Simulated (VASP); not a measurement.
A run of VASP 6.6.1 is set up as follows.

File INCAR:

```
PREC = Accurate
ENCUT = 520
EDIFF = 1E-6
ISMEAR = -1
SIGMA = 0.08
LREAL = F
LASPH = T
NELM = 80
ALGO = Normal
ISIF = 2
LWAVE = F
LCHARG = F
GGA = PE
NBANDS = 8
```

Contents of KPOINTS:

```
Automatic mesh
0
Gamma
  20 20 20
```

The input POSCAR:

```
Li
1.0
   -1.3667987734      1.3667987734      1.3667987734
    1.3667987734     -1.3667987734      1.3667987734
    1.3667987734      1.3667987734     -1.3667987734
Li
1
Direct
    0.0000000000      0.0000000000      0.0000000000
```

Potentials or basis: VASP PAW PBE potentials, release 64 (Li_sv).

Run with:

```sh
$ cat potpaw_PBE.64/Li_sv/POTCAR > POTCAR
$ mpirun -np 1 vasp_std > vasp.out
```

**Question.** What does it give for the band gap on the k mesh?

**Answer.** Zero (an odd number of electrons rules out a gap without spin polarisation).

Run time: the PBE single point behind this took 7.9 s of wall time on one MPI rank of Intel Xeon Platinum 8559C (Emerald Rapids). The host was shared, so the time is rough.
